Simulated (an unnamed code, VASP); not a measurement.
Two plane-wave programs on In2W

```xyz
3
Lattice="4.9347 0.0000 0.0000 -2.4674 4.2736 0.0000 0.0000 0.0000 2.8272" Properties=species:S:1:pos:R:3 pbc="T T T"
In    0.0000    2.8491    1.4136
In    2.4674    1.4245    1.4136
W     0.0000    0.0000    0.0000
```

The cell comes from a database or a generator and needn't be the stable form of this composition.

Alike in both runs: functional PBE; k mesh 12 × 12 × 14; occupations gaussian, width 0.1 eV; no spin polarisation.

The unnamed code relaxed the structure, and its values are those at the end. VASP's run is a single point on that final structure, the one shown.

|  | VASP | unnamed code |
| --- | --- | --- |
| version | VASP 6.6.1 | unnamed code |
| potentials or method | VASP PAW PBE potentials, release 64 (In_d, W_sv) | scalar-relativistic, plane waves, PAW |
| plane-wave cutoff (eV) | 520 | 420 |
| valence electrons in the cell | 40 | 40 |

VASP gave:

- gap on the k mesh at the Fermi level (eV): none
- pressure (GPa): 0.1

Question: Estimate the unnamed code's values.

Answer: gap on the k mesh at the Fermi level (eV): none; pressure (GPa): 0.0.

A gap of «none» marks a metal or a gap that the smearing closes.

Spin-orbit coupling is left out, which matters for the levels of W.
